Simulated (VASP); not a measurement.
# ReS2 (P4/mmm) in VASP: relaxation of cell and atoms with PBE

Aim: the relaxation of cell and atoms of ReS2 with PBE.

Everything below comes from runs of VASP 6.6.1. Logs are shortened: lines on timing, memory, paths and dates and some standing lists are left out, and cuts for length are marked.

### 1 The cell of the first run

Symmetry: P4/mmm, No. 123, tetragonal system. Conventional cell: a = 4.203 Å, b = 4.203 Å, c = 2.972 Å, α = 90.00°, β = 90.00°, γ = 90.00°. Re (site symmetry 4/mmm) has 8 S at 2.57 Å and 2 Re at 2.97 Å within 3.4 Å. Within 3.4 Å of S (site symmetry mmm) lie 4 Re at 2.57 Å and 6 S at 2.97 Å.

### 2 Relaxation of cell and atoms, PBE, collinear spin (atoms taken out)

INCAR

```
PREC = Accurate
ENCUT = 600
EDIFF = 1E-6
ISMEAR = 0
SIGMA = 0.1
LREAL = F
LASPH = T
NELM = 150
ALGO = Normal
ISIF = 3
LWAVE = F
LCHARG = F
ISPIN = 2
MAGMOM = 1 0 0
LORBIT = 11
LMAXMIX = 4
GGA = PE
IBRION = 2
NSW = 90
EDIFFG = -0.04
```

KPOINTS

```
regular mesh
0
Gamma
  4 4 6
```

POSCAR

```
ReS2
1.0
    4.2031780100      0.0000000000      0.0000000000
    0.0000000000      4.2031780100      0.0000000000
    0.0000000000      0.0000000000      2.9720956800
Re S
1 2
Direct
    0.0000000000      0.0000000000      0.0000000000
    0.5000000000      0.0000000000      0.5000000000
    0.0000000000      0.5000000000      0.5000000000
```

Potentials or basis: VASP PAW PBE potentials, release 64 (Re, S).

Launch:

```bash
> cat potpaw_PBE.64/Re/POTCAR potpaw_PBE.64/S/POTCAR > POTCAR
> mpirun -np 1 vasp_std > vasp.out
```

OUTCAR:

```text
PREC = Accurate
   ENCUT = 600
   EDIFF = 1E-6
   ISMEAR = 0
   LREAL = F
   LASPH = T
   NELM = 150
   ISIF = 3
   ISPIN = 2
   LORBIT = 11
   GGA = PE
   IBRION = 2
   NSW = 90
   EDIFFG = -0.04

 ion  position               nearest neighbor table
   1  0.000  0.000  0.000-   2 2.57   3 2.57   2 2.57   3 2.57   3 2.57   3 2.57   2 2.57   2 2.57

   2  0.500  0.000  0.500-   1 2.57   1 2.57   1 2.57   1 2.57
   3  0.000  0.500  0.500-   1 2.57   1 2.57   1 2.57   1 2.57

  LATTYP: Found a simple tetragonal cell.
 ALAT       =     4.2031780100
 C/A-ratio  =     0.7071067828

  Lattice vectors:

 A1 = (   4.2031780100,   0.0000000000,   0.0000000000)
 A2 = (   0.0000000000,   4.2031780100,   0.0000000000)
 A3 = (   0.0000000000,   0.0000000000,   2.9720956800)

Analysis of symmetry for initial positions (statically):
=====================================================================
 Subroutine PRICEL returns:
 Original cell was already a primitive cell.

 Routine SETGRP: Setting up the symmetry group for a
 simple tetragonal supercell.

 Subroutine GETGRP returns: Found 16 space group operations
 (whereof 16 operations were pure point group operations)
 out of a pool of 16 trial point group operations.

The static configuration has the point symmetry D_4h.

Analysis of symmetry for dynamics (positions and initial velocities):
=====================================================================
 Subroutine PRICEL returns:
 Original cell was already a primitive cell.

 Routine SETGRP: Setting up the symmetry group for a
 simple tetragonal supercell.

 Subroutine GETGRP returns: Found 16 space group operations
 (whereof 16 operations were pure point group operations)
 out of a pool of 16 trial point group operations.

The dynamic configuration has the point symmetry D_4h.

Analysis of structural, dynamic, and magnetic symmetry:
=====================================================================
 Subroutine PRICEL returns:
 Original cell was already a primitive cell.

 Routine SETGRP: Setting up the symmetry group for a
 simple tetragonal supercell.

 Subroutine GETGRP returns: Found 16 space group operations
 (whereof 16 operations were pure point group operations)
 out of a pool of 16 trial point group operations.

The overall configuration has the point symmetry D_4h.

 Subroutine INISYM returns: Found 16 space group operations
 (whereof 16 operations are pure point group operations),
 and found     1 'primitive' translations

----------------------------------------------------------------------------------------

                                     Primitive cell

  volume of cell :      52.5071

  direct lattice vectors                    reciprocal lattice vectors
     4.203178010  0.000000000  0.000000000     0.237915215  0.000000000  0.000000000
     0.000000000  4.203178010  0.000000000     0.000000000  0.237915215  0.000000000
     0.000000000  0.000000000  2.972095680     0.000000000  0.000000000  0.336462923

  length of vectors
     4.203178010  4.203178010  2.972095680     0.237915215  0.237915215  0.336462923

  position of ions in fractional coordinates (direct lattice)
     0.000000000  0.000000000  0.000000000
     0.500000000  0.000000000  0.500000000
     0.000000000  0.500000000  0.500000000

  ion indices of the primitive-cell ions
   primitive index   ion index
                 1           1
                 2           2
                 3           3

----------------------------------------------------------------------------------------

 KPOINTS: regular mesh

Automatic generation of k-mesh.
 Grid dimensions read from file:
 generate k-points for:    4    4    6

 Generating k-lattice:

  Cartesian coordinates                     Fractional coordinates (reciprocal lattice)
     0.059478804  0.000000000  0.000000000     0.250000000  0.000000000  0.000000000
     0.000000000  0.059478804  0.000000000     0.000000000  0.250000000  0.000000000
     0.000000000  0.000000000  0.056077154     0.000000000  0.000000000  0.166666667

  Length of vectors
     0.059478804  0.059478804  0.056077154

  Shift w.r.t. Gamma in fractional coordinates (k-lattice)
     0.000000000  0.000000000  0.000000000

 Subroutine IBZKPT returns following result:
 ===========================================

 Found     24 irreducible k-points:

 Following reciprocal coordinates:
            Coordinates               Weight
  0.000000  0.000000  0.000000      1.000000
  0.250000  0.000000  0.000000      4.000000
  0.500000  0.000000  0.000000      2.000000
  0.250000  0.250000  0.000000      4.000000
  0.500000  0.250000  0.000000      4.000000
  0.500000  0.500000  0.000000      1.000000
[... 16 lines left out ...]
  0.500000  0.250000  0.500000      4.000000
  0.500000  0.500000  0.500000      1.000000
   k-points           NKPTS =     24   k-points in BZ     NKDIM =     24   number of bands    NBANDS=     14
   number of dos      NEDOS =    301   number of ions     NIONS =      3
   total plane-waves  NPLWV =  31104
   dimension x,y,z NGX =    36 NGY =   36 NGZ =   24
   dimension x,y,z NGXF=    72 NGYF=   72 NGZF=   48
   ions per type =               1   2
   NGX,Y,Z   is equivalent  to a cutoff of  14.24, 14.24, 13.42 a.u.
   NGXF,Y,Z  is equivalent  to a cutoff of  28.48, 28.48, 26.85 a.u.
 SYSTEM =  unknown system
   PREC   = accura    normal or accurate (medium, high low for compatibility)
   ISTART =      0    job   : 0-new  1-cont  2-samecut
   ICHARG =      2    charge: 1-file 2-atom 10-const
   ISPIN  =      2    spin polarized calculation?
   LNONCOLLINEAR =      F non collinear calculations
   LSORBIT =      F    spin-orbit coupling
   LASPH  =      T    aspherical Exc in radial PAW
   ENCUT  =  600.0 eV  44.10 Ry    6.64 a.u.   8.39  8.39  5.94*2*pi/ulx,y,z
   NELM   =    150;   NELMIN=  2; NELMDL= -5     # of ELM steps
   EDIFF  = 0.1E-05   stopping-criterion for ELM
   LREAL  =      F    real-space projection
   EDIFFG = -.4E-01   stopping-criterion for IOM
   NSW    =     90    number of steps for IOM
   IBRION =      2    ionic relax: 0-MD 1-quasi-New 2-CG
   NFREE  =      1    steps in history (QN), initial steepest desc. (CG)
   ISIF   =      3    stress and relaxation
   ISYM   =      2    0-nonsym 1-usesym 2-fastsym
   POTIM  = 0.5000    time-step for ionic-motion
   TEBEG  =    0.0;   TEEND  =   0.0 temperature during run
   PSTRESS=    0.0 pullay stress
   NELECT =      19.0000    total number of electrons
   NUPDOWN=      -1.0000    fix difference up-down
   EMIN   =  10.00;   EMAX   =-10.00  energy-range for DOS
   EFERMI =   0.00;   METHOD = LEGACY
   ISMEAR =     0;   SIGMA  =   0.10  broadening in eV -4-tet -1-fermi 0-gaus
   EFERMI_NEDOS =   21; number of points for ismear=-14 and -15
   IALGO  =     38    algorithm
   IMIX   =      4    mixing-type and parameters
     AMIX     =   0.40;   BMIX     =  1.00
     AMIX_MAG =   1.60;   BMIX_MAG =  1.00
  volume/ion in A,a.u.               =      17.50       118.11
  Fermi-wavevector in a.u.,A,eV,Ry     =   1.166594  2.204544 18.516749  1.360943
  Thomas-Fermi vector in A             =   2.303106
   LORBIT       =     11    0 simple, 1 ext, 2 COOP (PROOUT), +10 PAW based schemes
   GGA     = PE    functional components
   LHFCALC =     F    Hartree Fock is set to
   AEXX    =    0.0000 exact exchange contribution
   IVDW    =     0    specifies the selected vdW correction
   LEPSILON=     F    determine dielectric tensor
   LRPA    =     F    only Hartree local field effects (RPA)
 conjugate gradient relaxation of ions
 spin polarized calculation
 Gauss-broadening in eV      SIGMA  =   0.10
  energy-cutoff  :      600.00
  volume of cell :       52.51
 maximum number of plane-waves:      1768
 NGX is ok and might be reduce to    36
   NGX = 17   NGY = 17   NGZ = 11

--------------------------------------- Ionic step        1  -------------------------------------------

 number of electron      19.0000003 magnetization       0.4958535

 Free energy of the ion-electron system (eV)
  ---------------------------------------------------
  ext. energy  EPLUGINS =         0.00000000
  ---------------------------------------------------
  free energy    TOTEN  =       -18.65002929 eV

  energy without entropy =      -18.62346314  energy(sigma->0) =      -18.63674621

------------------------ aborting loop because EDIFF is reached ----------------------------------------

  FORCE on cell =-STRESS in cart. coord.  units (eV):
  Direction    XX          YY          ZZ          XY          YZ          ZX
  --------------------------------------------------------------------------------------
  -------------------------------------------------------------------------------------
  Total       -2.0996088     -2.0996088     -0.9823870      0.0000000      0.0000000      0.0000000
  in kB      -64.0664432    -64.0664432    -29.9760797      0.0000000      0.0000000      0.0000000
  external PRESSURE =     -52.7029887 kB  Pullay stress =       0.0000000 kB
[... 96 lines left out ...]
  energy  without entropy=      -18.6687374839  energy(sigma->0) =      -18.68147095

--------------------------------------- Ionic step        4  -------------------------------------------

 number of electron      19.0000000 magnetization       0.0014683

 Free energy of the ion-electron system (eV)
  ---------------------------------------------------
  ext. energy  EPLUGINS =         0.00000000
  ---------------------------------------------------
  free energy    TOTEN  =       -18.69975923 eV

  energy without entropy =      -18.67460924  energy(sigma->0) =      -18.68718423

 E-fermi :   7.0604     XC(G=0): -11.2769

 val. band max:        7.0518076527   @ k =   0.5000   0.2500   0.3333
 cond. band min:       7.0693687651   @ k =   0.2500   0.0000   0.1667
 fundamental gap:      0.0175611124
 Fermi energy:         7.0603570977

 spin component 1

 k-point     1 :       0.0000    0.0000    0.0000
  band No.  band energies     occupation
      1      -9.0629      1.00000
      2      -5.9926      1.00000
      3       1.3973      1.00000
      4       1.3973      1.00000
      5       2.5375      1.00000
      6       5.2450      1.00000
      7       5.7911      1.00000
      8       6.1342      1.00000
      9       6.1342      1.00000
     10       6.4001      1.00000
     11       6.4001      1.00000
     12       7.4606      0.00000
     13       7.7727      0.00000
     14       9.7820      0.00000
[... 375 lines left out ...]
 k-point    24 :       0.5000    0.5000    0.5000
  band No.  band energies     occupation
      1      -6.2682      1.00000
      2      -6.2682      1.00000
      3       0.5763      1.00000
      4       1.5608      1.00000
      5       1.5608      1.00000
      6       2.1047      1.00000
      7       4.8313      1.00000
      8       5.5271      1.00000
      9       5.7000      1.00000
     10       6.8137      0.99976
     11       6.8137      0.99976
     12       7.0353      0.63868
     13       8.6463      0.00000
     14      10.1899      0.00000
 Fermi energy:         7.0603570977

 spin component 2

 k-point     1 :       0.0000    0.0000    0.0000
  band No.  band energies     occupation
      1      -9.0627      1.00000
      2      -5.9924      1.00000
      3       1.3974      1.00000
      4       1.3974      1.00000
      5       2.5380      1.00000
      6       5.2457      1.00000
      7       5.7912      1.00000
      8       6.1350      1.00000
      9       6.1350      1.00000
     10       6.4003      1.00000
     11       6.4003      1.00000
     12       7.4607      0.00000
     13       7.7733      0.00000
     14       9.7824      0.00000
[... 419 lines left out ...]
  FREE ENERGIE OF THE ION-ELECTRON SYSTEM (eV)
  ---------------------------------------------------
  free  energy   TOTEN  =       -18.6997592291 eV

  energy  without entropy=      -18.6746092356  energy(sigma->0) =      -18.68718423

 reached required accuracy - stopping structural energy minimisation

 total charge

# of ion       s       p       d       tot
------------------------------------------
    1        0.470   0.446   4.826   5.743
    2        1.376   2.251   0.000   3.626
    3        1.376   2.251   0.000   3.626
--------------------------------------------------
tot          3.221   4.948   4.826  12.995

 magnetization (x)

# of ion       s       p       d       tot
------------------------------------------
    1        0.000   0.000   0.001   0.001
    2        0.000   0.000   0.000   0.000
    3        0.000   0.000   0.000   0.000
--------------------------------------------------
tot          0.000   0.000   0.001   0.001
```

It took 3 min on 1 thread of AMD EPYC 7R43 (Zen 3), shared host; peak memory 0.19 GiB.

What came out:

```
Free energy                                           : -18.6998 eV
Relaxed volume                                        : 16.73 Å³/atom
Relaxed cell                                          : a = 4.104 Å, b = 4.104 Å, c = 2.980 Å, α = 90.00°, β = 90.00°, γ = 90.00°
Space group after relaxing (to 0.1 Å)                 : P4/mmm (No. 123)
Energy gained by relaxing                             : 16.6 meV/atom
Ionic steps                                           : 4
Pressure after relaxing                               : -0.1 GPa
Net moment                                            : 0.00 μB per cell
Valence electrons inside the program's atomic spheres : Re 5.74; S 3.63
```

Step by step:
| step | energy change (eV) | largest force (eV/Å) | pressure (GPa) | volume (Å³) |
| --- | --- | --- | --- | --- |
| 1 | 0.0000 | 0.0000 | -5.27 | 52.51 |
| 2 | -0.0093 | 0.0000 | 6.56 | 48.25 |
| 3 | -0.0442 | 0.0000 | 0.47 | 50.18 |
| 4 | -0.0497 | 0.0000 | -0.12 | 50.19 |

Final structure:
```xyz
3
Lattice="4.1042 0.0000 0.0000 0.0000 4.1042 0.0000 0.0000 0.0000 2.9798" Properties=species:S:1:pos:R:3 pbc="T T T"
Re    0.0000    0.0000    2.9798
S     2.0521    0.0000    1.4899
S     0.0000    2.0521    1.4899
```

Levels at points of the mesh, in eV from the Fermi level:
Spin up:
| k point | band 7 | band 8 | band 9 | band 10 | band 11 | band 12 |
| --- | --- | --- | --- | --- | --- | --- |
| (0.00, 0.00, 0.00) | -1.27 | -0.93 | -0.93 | -0.66 | -0.66 | 0.40 |
| (0.50, 0.00, 0.00) | -3.18 | -2.77 | -0.88 | -0.49 | 1.33 | 1.44 |
| (0.50, 0.50, 0.00) | -3.12 | -2.19 | 0.88 | 1.02 | 3.96 | 3.96 |
| (0.00, 0.00, 0.50) | -0.77 | -0.57 | -0.57 | 2.23 | 3.96 | 4.15 |
| (0.50, 0.00, 0.50) | -2.18 | -1.97 | -1.51 | -1.35 | -0.11 | 2.41 |
| (0.50, 0.50, 0.50) | -2.23 | -1.53 | -1.36 | -0.25 | -0.25 | -0.03 |
Spin down:
```tsv
k point	band 7	band 8	band 9	band 10	band 11	band 12
(0.00, 0.00, 0.00)	-1.27	-0.93	-0.93	-0.66	-0.66	0.40
(0.50, 0.00, 0.00)	-3.18	-2.77	-0.88	-0.48	1.33	1.45
(0.50, 0.50, 0.00)	-3.12	-2.19	0.88	1.02	3.96	3.96
(0.00, 0.00, 0.50)	-0.77	-0.57	-0.57	2.23	3.96	4.15
(0.50, 0.00, 0.50)	-2.18	-1.97	-1.51	-1.35	-0.11	2.41
(0.50, 0.50, 0.50)	-2.23	-1.53	-1.36	-0.25	-0.25	-0.03
```

Caveat: the k points lie up to 0.38 Å⁻¹ apart in the final cell; the cell differs from its parent crystal (atoms taken out); spin-orbit coupling is left out, which moves the levels of the heavy elements.
